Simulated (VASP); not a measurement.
A convergence study with VASP on Ta (bcc): one setting is varied, all else stays as given below, so the limit is that of these other settings.

```xyz
1
Lattice="-1.6500 1.6500 1.6500 1.6500 -1.6500 1.6500 1.6500 1.6500 -1.6500" Properties=species:S:1:pos:R:3 pbc="T T T"
Ta     0.0000     0.0000     0.0000
```

All values below come from LDA (Ceperley-Alder, Perdew-Zunger), VASP's LDA PAW potentials (set 64) (plane waves; VASP). The tightest run used: 550 eV cut-off, 25×25×25 Γ-centred mesh, first-order Methfessel-Paxton smearing of 0.10 eV, potentials Ta_pv.

| setting | E (eV/atom) | pressure (GPa) | irreducible k-points |
|---|---|---|---|
| 1×1×1 mesh | -12.4015 | 106.18 | 1 |
| 2×2×2 mesh | -13.6216 | -33.37 | 3 |
| 3×3×3 mesh | -12.9585 | -8.10 | 4 |
| 4×4×4 mesh | -12.8941 | -7.05 | 8 |
| 5×5×5 mesh | -12.7224 | -5.55 | 10 |
| 6×6×6 mesh | -12.7153 | -6.99 | 16 |
| 7×7×7 mesh | -12.8318 | -6.49 | 20 |
| 9×9×9 mesh | -12.7925 | -8.92 | 35 |
| 10×10×10 mesh | -12.8000 | -6.13 | 47 |
| 11×11×11 mesh | -12.8188 | -8.30 | 56 |

Q: These are the cheaper rows. Estimate the results at 25×25×25 mesh, and how far the last row shown lies from them.

A: 
| quantity | tightest run | last row shown is off by |
|---|---|---|
| E (eV/atom) | -12.8100 | -0.0088 |
| pressure (GPa) | -8.09 | -0.22 |

The compound is Ta in the bcc structure. The cell was not relaxed at this level.
